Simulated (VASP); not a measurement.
Calculation: PW91 GGA, VASP's PBE PAW potentials (set 64) (plane waves; VASP 6.6.1). For the first row: Settings: 520 eV cut-off, 12×12×12 Γ-centred mesh, first-order Methfessel-Paxton smearing of 0.10 eV, potentials Ti_sv Co.

```json
[
 {"system": "TiCo (CsCl type)", "energy (eV/atom)": "-7.8015"},
 {"system": "Ti (hcp)", "energy (eV/atom)": "-7.7980"},
 {"system": "Co (hcp)", "energy (eV/atom)": "-6.9945"}
]
```

The references are the elements' solids at the same level; no temperature or zero-point terms are added.

**Question.** What is the formation energy per atom of TiCo?

**Answer.** The references average (1×(-7.7980) + 1×(-6.9945))/2 = -7.3963 eV, so the formation energy is -7.8015 − (-7.3963) = -0.405 eV/atom.
